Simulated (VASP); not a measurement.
VASP runs on GaCuSe₂ (space group I-42d) share one base input (PBE GGA, plane waves, VASP's PBE PAW potentials (set 64)) and change the settings named in each case.

INCAR:
```
SYSTEM = GaCuSe2
PREC = Accurate
ENCUT = 300
EDIFF = 1E-6
NELM = 100
ALGO = Normal
LREAL = .FALSE.
LASPH = .TRUE.
ISMEAR = 0
SIGMA = 0.1
GGA = PE
LMAXMIX = 4
LWAVE = .FALSE.
LCHARG = .FALSE.
ISIF = 2
```

KPOINTS:
```
Automatic mesh
0
Gamma
  3 3 3
```

POSCAR:
```
GaCuSe2
1
   -2.8223800000     2.8223800000     5.5968340000
    2.8223800000    -2.8223800000     5.5968340000
    2.8223800000     2.8223800000    -5.5968340000
Ga Cu Se
2 2 4
Direct
  0.2500000000   0.7500000000   0.5000000000
  0.5000000000   0.5000000000   0.0000000000
  0.7500000000   0.2500000000   0.5000000000
  0.0000000000   0.0000000000   0.0000000000
  0.1212200000   0.1250000000   0.4962200000
  0.8750000000   0.3712200000   0.9962200000
  0.6287800000   0.6250000000   0.5037800000
  0.3750000000   0.8787800000   0.0037800000
```

POTCAR, in this order: Ga_d Cu Se (PBE.64 set). Program: vasp_std.

Q: The input is changed, and against the base run the pressure falls by 0.02 GPa; the largest force goes up by 0.007 eV/Å; the band gap falls by 0.03 eV. Name the change that produced these shifts.
A. GGA removed, POTCAR Ga_d Cu Se (LDA.64 set)
B. KPOINTS 5×5×5 Γ-centred mesh
C. LDAU = .TRUE., LDAUJ = 0 0 0, LDAUL = -1 2 -1, LDAUTYPE = 2, LDAUU = 0 1.0 0
D. GGA_COMPAT = .FALSE., LNONCOLLINEAR = .TRUE., LSORBIT = .TRUE., MAGMOM = 0.0 0.0 0.0 0.0 0.0 0.0 0.0 0.0 0.0 0.0 0.0 0.0 0.0 0.0 0.0 0.0 0.0 0.0 0.0 0.0 0.0 0.0 0.0 0.0, program vasp_ncl

A: D, GGA_COMPAT = .FALSE., LNONCOLLINEAR = .TRUE., LSORBIT = .TRUE., MAGMOM = 0.0 0.0 0.0 0.0 0.0 0.0 0.0 0.0 0.0 0.0 0.0 0.0 0.0 0.0 0.0 0.0 0.0 0.0 0.0 0.0 0.0 0.0 0.0 0.0, program vasp_ncl

At this cut-off the stress carries a Pulay error, which pulls relaxed volumes low.

The structure comes from a computed database's GaCuSe2 entry; how it stands against other phases isn't given here. The cell was not relaxed at this level, forces remain on its atoms, and it may have been scaled.
